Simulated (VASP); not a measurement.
# ZnSnO3 (space group R-3): computed properties

All values below come from r2SCAN meta-GGA, VASP's PBE PAW potentials (set 64) (plane waves; VASP).

| Quantity | Value |
|---|---|
| space group | R-3 (148) |
| cell | a = b = 5.313 Å, c = 14.064 Å, α = β = 90.00°, γ = 120.00° |
| volume per atom | 11.46 Å³/atom |
| band gap (over mesh and band path) | 2.18 eV |
| smallest direct gap (over mesh and band path) | 2.23 eV |
| density | 6.72 g/cm³ |

```yaml
crystal:
  lattice:
    - [2.65670, 1.53385, 4.68785]
    - [-2.65670, 1.53385, 4.68785]
    - [0.00000, -3.06769, 4.68785]
  atoms:
    - { symbol: Zn, position: [0.36505, 0.36505, 0.36505] }
    - { symbol: Zn, position: [0.63495, 0.63495, 0.63495] }
    - { symbol: Sn, position: [0.14960, 0.14960, 0.14960] }
    - { symbol: Sn, position: [0.85040, 0.85040, 0.85040] }
    - { symbol: O, position: [0.05002, 0.44580, 0.75938] }
    - { symbol: O, position: [0.94998, 0.55420, 0.24062] }
    - { symbol: O, position: [0.75938, 0.05002, 0.44580] }
    - { symbol: O, position: [0.24062, 0.94998, 0.55420] }
    - { symbol: O, position: [0.44580, 0.75938, 0.05002] }
    - { symbol: O, position: [0.55420, 0.24062, 0.94998] }
```

Unless said otherwise, spin-orbit coupling is left out, though it shifts the bands of the heavy elements here.

The structure comes from a computed database's ZnSnO3 entry (R-3); how it stands against other phases isn't given here. It was relaxed first. Symmetry was kept, so distortions that lower it aren't found.
